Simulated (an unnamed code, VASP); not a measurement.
**MnTeSe (1T-MnSeTe monolayer): VASP beside the unnamed code**

Wanted: the spread between two codes on one cell, functional and k mesh. Of the first pair: The structure shown is the start of the unnamed-code relaxation below; VASP solves that cell, so the two are compared at the walk's first step.

Calculated with the unnamed code; plane waves, with VASP 6.6.1 beside it; PBE with D3(BJ).

## Step 1: The starting structure

The cell holds 3 atoms: 1 Te, 1 Mn and 1 Se. Its edges and angles: a = 3.637 Å, b = 3.637 Å, c = 36.820 Å, α = 90.0°, β = 90.0°, γ = 120.0°. Vacuum lies along c.

## Step 2: unnamed code: relaxation, PBE with D3(BJ)

The unnamed code runs on its default PAW (the set named soft_2) files.

The two programs are compared at the cell with which this relaxation starts, whose forces are those of its first step.

Input file input.yaml:

```yaml
crystal:
  lattice:
    - [3.6372765, 0.0, 0.0]
    - [-1.81863825, 3.1499738496, 0.0]
    - [0.0, 0.0, 36.8202573317]
  atoms:
    - { symbol: Te, position: [0.6666666667, 0.3333333333, 0.4603444198] }
    - { symbol: Mn, position: [0.0, 0.0, 0.5042872039], spin: 4.0 }
    - { symbol: Se, position: [0.3333333333, 0.6666666667, 0.5396555802] }
  periodic: [true, true, false]
magnetization:
  spin_polarized: true
kpoints:
  mp_grid: { grid: [12, 12, 1] }
hamiltonian:
  xc: pbe
  dispersion: d3bj
scf:
  occupations: { method: fermi_dirac, width: 0.05 }
  convergence: { dr2_threshold: 1.0e-09 }
relax:
  f_tol: 0.004
  max_steps: 90
  cell: {}
output:
  write_potential: true
  write_density: true
  volumetric_format: npy
```

Started as:

```sh
$ dft run input.yaml --threads 2 --pin off --max-ram 3072MiB --backend cpu --events-out ev --progress --plain --runs-dir out
```

Numbers of over 12 decimals in the logs are rounded to 6 here.

The log of the run:

```text
Warning: relax.cell: scf.convergence.dr2_threshold = 1e-9 eV is looser than the 1.7971276551e-10 eV advised for a relaxation that steers and ends on the stress (1e-10 eV for each atom of the cell: 3, times the square of relax.cell.stress_2d_tol = 0.05 N/m over 12.9 Å (the atoms' height at the walk's start and 5 Å past either face), 3.870e-2 GPa, over a crystal's default 0.05). What an SCF threshold leaves in a stress goes as its square root, and in the free energy as the threshold itself, and one threshold admits the most on a small cell: [figures from the program's tests cut] Set scf.convergence.dr2_threshold to 1.7971276551e-10 eV or tighter. [rest of the remark cut]
Engine: dft, x86_64-unknown-linux-gnu
Pseudopotentials: kind: paw
Pseudopotential: Te, paw, valence charge 16, recommended cutoff 420 eV (normal), Te.paw
Pseudopotential: Mn, paw, valence charge 15, recommended cutoff 420 eV (normal), Mn.paw
Pseudopotential: Se, paw, valence charge 16, recommended cutoff 420 eV (normal), Se.paw
Functional definition: PBE
  parameter kappa = 0.804
  parameter beta = 0.066725
  exchange = pbe_x(kappa = kappa, mu = beta*pi^2/3)
  correlation = pbe_c(beta = beta)
Crystal: 3 atoms, lattice volume = 421.862 Å³
Basis set: ecut = 420 eV, 8127 PW (Γ), exchange–correlation on 50×50×500 points (8 copies of the dense FFT grid, shifted against one another)
Bands: 31, of which v1, the nominal top of the filled ones, is band 24 counted from 1 (23 counted from 0)
Symmetry: 6 space group operations
Space group: P3m1 (ITA 156), of the structure as read, at distance tolerance 7.5e-5 Å
Magnetic group: BNS 156.49 (UNI 1279), of the structure as read, at distance tolerance 7.5e-5 Å
k-points: 19 of 144 (time reversal used)
Non-local potential: Te, projectors of the file, l = 0: 2, l = 1: 2, l = 2: 2, l = 3: 2
Non-local potential: Mn, projectors of the file, l = 0: 3, l = 1: 2, l = 2: 3, l = 3: 1
Non-local potential: Se, projectors of the file, l = 0: 2, l = 1: 2, l = 2: 3, l = 3: 1
PAW form: soft (Blöchl's): semilocal exchange-correlation on the pseudo side does not see the compensation charge
PAW one-centre angular grid: Te, 590 points (default); XC on 64 Gauss nodes
PAW one-centre angular grid: Mn, 590 points (default); XC on 64 Gauss nodes
PAW one-centre angular grid: Se, 590 points (default); XC on 64 Gauss nodes
Initial density: superposition of atomic densities (neutral atoms: chi_scale 0, normalization atom)
Starting moments: Σ|m| = 4 μB on 1 of 3 sites
Initial wavefunctions: pseudopotential atomic-orbital guess
Functional: x = pbe(κ = 0.804, μ = 0.219515), c = pbe(β = 0.066725)
SCF iter   1: F=—  HF=-16349.308860 eV  |F-HF|=—  |Δ(HF+E_count)|=         —  Δρ=1.04e-2 (↑1.04e-2 ↓7.74e-3)  dr2=1.58e0  dr2_m=1.98e-1  M=3.112 μB ∫|m|=3.983 μB  β_m=0.30  ethr=3.10e-3  ⟨swp⟩=18.0  Hψ=9022  notcnv=0
Mixer restart at iter 1: flushing history
preconditioner: auto → LDOS  [metal: Δε(μ)=0.038 eV  Ē_g=9.070 eV  σ=0.050 eV  W_gap=0.18  n_scr=22 (ndim 8)  ℏωp=7.9 eV  f_vac=0.806  D(μ)=0.99/eV (n_scr^D=6)]
spin=Collinear: LDOS preconditioning applied to the charge; magnetization (m = ρ↑ − ρ↓) channel mixes plain (no charge-response kernel on spin).
SCF iter   2: F=—  HF=-16349.336411 eV  |F-HF|=—  |Δ(HF+E_count)|=   2.76e-2  Δρ=7.30e-3 (↑7.30e-3 ↓5.74e-3)  dr2=5.24e-1  dr2_m=1.15e-1  M=3.101 μB ∫|m|=3.932 μB  β_m=0.53  ethr=3.10e-3  ⟨swp⟩=2.9  Hψ=1990  notcnv=0  defer=79
SCF iter   3: F=—  HF=-16349.570223 eV  |F-HF|=—  |Δ(HF+E_count)|=   2.34e-1  Δρ=4.07e-3 (↑4.07e-3 ↓2.76e-3)  dr2=2.56e-2  dr2_m=4.17e-2  M=3.031 μB ∫|m|=3.761 μB  β_m=0.57  ethr=1.12e-3  ⟨swp⟩=4.1  Hψ=2079  notcnv=0  defer=80
SCF iter   4: F=—  HF=-16349.636881 eV  |F-HF|=—  |Δ(HF+E_count)|=         —  Δρ=4.75e-3 (↑4.13e-3 ↓4.75e-3)  dr2=5.59e-3  dr2_m=7.55e-2  M=2.923 μB ∫|m|=3.492 μB  β_m=0.57  ethr=5.44e-5  ⟨swp⟩=4.2  Hψ=2848  notcnv=0  defer=61
SCF iter   5: F=—  HF=-16349.640199 eV  |F-HF|=—  |Δ(HF+E_count)|=   3.32e-3  Δρ=2.79e-3 (↑2.79e-3 ↓2.53e-3)  dr2=1.62e-3  dr2_m=2.70e-2  M=2.901 μB ∫|m|=3.430 μB  β_m=0.79  ethr=1.19e-5  ⟨swp⟩=3.3  Hψ=2526  notcnv=0  defer=59
SCF iter   6: F=—  HF=-16349.640193 eV  |F-HF|=—  |Δ(HF+E_count)|=   6.14e-6  Δρ=4.49e-4 (↑3.00e-4 ↓4.49e-4)  dr2=2.06e-3  dr2_m=8.81e-5  M=2.862 μB ∫|m|=3.345 μB  β_m=0.72  ethr=3.44e-6  ⟨swp⟩=3.2  Hψ=2796  notcnv=0  defer=59
[...]
iter 8 met the thresholds in force, and the SCF goes on: an eigenvalue changes by 0.09 meV, over its tolerance of 0.05 meV (output.eigenvalues, Limitations)
SCF iter   8: F=-16349.804931 eV  HF=-16349.804931 eV  |F-HF|=4.24e-10  |Δ(HF+E_count)|=  2.00e-11  Δρ=4.59e-8 (↑4.59e-8 ↓4.23e-8)  dr2=2.78e-10  dr2_m=2.74e-13  M=2.945 μB ∫|m|=3.508 μB  β_m=1.00  ethr=1.00e-12  ⟨swp⟩=6.9  Hψ=5619  notcnv=0  κ⁻¹=5.6e-2(r=2)
SCF iter   9: F=-16349.804931 eV  HF=-16349.804931 eV  |F-HF|=8.91e-11  |Δ(HF+E_count)|=  7.64e-11  Δρ=7.82e-9 (↑7.82e-9 ↓5.08e-9)  dr2=1.54e-12  dr2_m=8.87e-14  M=2.945 μB ∫|m|=3.508 μB  β_m=1.00  ethr=1.00e-12  ⟨swp⟩=1.0  Hψ=1179  notcnv=0  κ⁻¹=1.5e-3(r=3)
SCF iter  10: F=-16349.804931 eV  HF=-16349.804931 eV  |F-HF|=8.73e-11  |Δ(HF+E_count)|=  1.27e-11  Δρ=1.52e-8 (↑1.52e-8 ↓1.40e-8)  dr2=4.61e-12  dr2_m=6.01e-15  M=2.945 μB ∫|m|=3.508 μB  ethr=1.00e-12  ⟨swp⟩=6.4  Hψ=5634  notcnv=0
WARN: dispersion: an atom stands within reach of a switch of its C6 between two reference coordination numbers of its element: through that C6 alone, e_disp changes by 0.025 eV or more while the distances to its neighbours run over a stretch of 0.05 Å that contains this geometry (sites counted from 0 in the run's list of atoms or, in a supercell that it derives, in that cell's: here a list of 3) — site 1 (Mn): coordination number 5.707 (about 5.50 to 5.91 with every neighbour 0.05 Å farther or nearer), switch near 5.763 between the references 1.641 (weight 0.97) and 9.885 (weight 0.03), e_disp changing by some 0.17 eV. [rest of the remark cut]
SCF 16 converged in 10 iterations: F = -16349.804931 eV  dr2 = 4.61e-12
relax step  16: F+E_penalty+E_count = -16349.80493085 eV  Δ(F+E_penalty+E_count) = +1.436e-4 eV  max|allowed force component| = 2.582e-4 eV/Å  Δτ_max = 0.0000 Å  P = +0.002 N/m  Ω = 417.027 Å³  fix = [c, alpha, beta]  reactions: c +0.000 N/m  stress off target by 2.47e-3 N/m on what of the cell is left free  SCF on the basis re-selected at this cell (its energy is not comparable with the rows above)  (10 SCF iters)
basis re-selected at this cell: Δ(F+E_penalty+E_count) = +1.436e-4 eV, ΔP = +0.000 N/m vs the last step (what re-selecting the basis moved, of the pressure what is left beyond the Pulay correction that the steps carried, after the strain that the cell walked since its last selection, with what the two solves' SCF thresholds leave and, on support functions, any second-order correction that the steps lacked; it is no m [...]
WARN: The output density's exchange-correlation potential varies sharply where the density is thin. Do not read a vacuum level from v_tot or v_xc, or from such a field of the output density. On a cell that repeats whose density bears no net charge and no dipole along the vacuum's axis use v_es (v_loc + v_h of the components); under efield.dipole_correction with no amplitude use v_es + v_field, which holds any externa [...]
SCF converged after 10 iterations
an eigenvalue changed by more than its tolerance at an iteration that met the thresholds in force, so the SCF went on 4 times, its first undamped step at iteration 6: the last check found none over its tolerance
Magnetization: 2.9452 μB (24.9726 up, 22.0274 down)
Absolute magnetization: 3.5058 μB (∫|ρ↑−ρ↓|, with the PAW one-centre terms)
Spin contamination: 0.1989 ħ² per cell (⟨S²⟩ above its minimum at these occupations)
Per-site moments (μB) at R_I (Å): [(-0.102952, 1.119338), (2.976459, 1.023796), (-0.063868, 1.023796)]
Free energy (F): -16349.804931 eV
Harris-Foulkes:  -16349.804931 eV  (|F-HF|=8.73e-11)
Internal energy: -16349.792234 eV  (E = F + TS)
E sigma→0 (E₀):  -16349.798582 eV
Entropy (-TS):   -0.012697 eV (-4.232 meV/atom)
Fermi energy:    -4.761419 eV
--- Per-component energies (eV) ---
  E_band       = -1613.874607
  E_kinetic    = 600.446747
  E_local      = -140582.233274  (includes V_loc(G=0)·N_el)
  E_nonlocal   = -660.995779
  E_hartree    = 69918.705315
  E_xc         = -340.708885
  E_vxc        = -345.800130  (∫ρ·V_xc dr)
  E_paw        = -7875.739839  (= ΣΔE_a)
  E_vpaw       = -462.702320  (= ΣTr[D̂ρ^β])
  E_aug_tail   = -0.000778  (compensation charges beyond the density's cutoff)
  E_ewald      = 62591.677257
  E_disp       = -0.942999  (pairwise vdW)
  E_smearing   = -0.012697  (= −TS)
  E_closure    = -0.000000  (closes the sum)
  Σ components = -16349.804931   (vs F -16349.804931, Δ=0.00e0)
--- Forces (eV/Å), atoms counted from 1 ---
  atom   1  Te     0.00000000    -0.00000000    -0.00025826
  atom   2  Mn    -0.00000000     0.00000000     0.00006749
  atom   3  Se    -0.00000000     0.00000000     0.00019065
  max |Σ_I F_I| component: 1.20e-7 eV/Å
--- 2D stress c σ (N/m, compression-positive) ---
        0.002470       0.000000      -0.000000
       -0.000000       0.002470       0.000000
       -0.000000       0.000000       0.000000
  P = ½ c Tr σ = 0.0025 N/m
--- Band table (eV; the first three rows and the last of 38) ---
  k-point 0 ↑: bands = [... 20 lower, -7.4626, -7.2887, -6.0116, -4.2450, -4.2450, -2.7361, -2.7361, -1.0647, ... 3 higher]
  k-point 1 ↑: bands = [... 20 lower, -7.4951, -7.2430, -5.9606, -4.6579, -4.3488, -3.2971, -2.8421, -0.9087, ... 3 higher]
  k-point 2 ↑: bands = [... 20 lower, -7.5685, -7.2484, -5.9671, -5.3578, -4.6537, -4.2460, -3.0546, -0.5546, ... 3 higher]
  k-point 18 ↓: bands = [... 20 lower, -7.1008, -7.0499, -4.0262, -3.8911, -3.8701, -3.3505, -2.7784, 0.1691, ... 3 higher]
  the weakly bound empty levels are not read free of the cell's end (no_gap_told)
--- Relaxed structure (15 steps of the walk, 14 accepted, 1 SCFs on fresh bases) ---
  F+E_penalty+E_count = -16349.80493085 eV   max|allowed force component| = 2.582e-4 eV/Å   (the final SCF, on the basis selected at the relaxed cell)
  cell:  # Å, volume = 417.0269 Å³
    - [3.616374, 0, 0]
    - [-1.808187, 3.131871, 0]
    - [0, 0, 36.8202573317]
  atoms:
    - { symbol: Te, position: [0.666667, 0.333333, 0.457900] }
    - { symbol: Mn, position: [1.4806400854478146e-19, 2.9612801708956296e-19, 0.504972] }
    - { symbol: Se, position: [0.333333, 0.666667, 0.541415] }
```

It took 2.1 min on 2 threads of AMD EPYC 9R45 (Zen 5), shared host; peak memory 0.99 GiB.

(Part 1 of 2 ends here.)

[Lines on the potential files, build, host, timing and source positions are cut from VASP's logs without a mark.]

[Logs are printed without paths, hosts, clocks, repeated set-up lines and the standing remarks that a program may print on its own settings, such as how far it seeks lower states.]

[Hosts, paths, dates, database ids (printed as entryN), source tags and the programs' standing remarks are cut or masked in the printed files.]

[VASP runs that did not converge can be left out without a line of their own.]
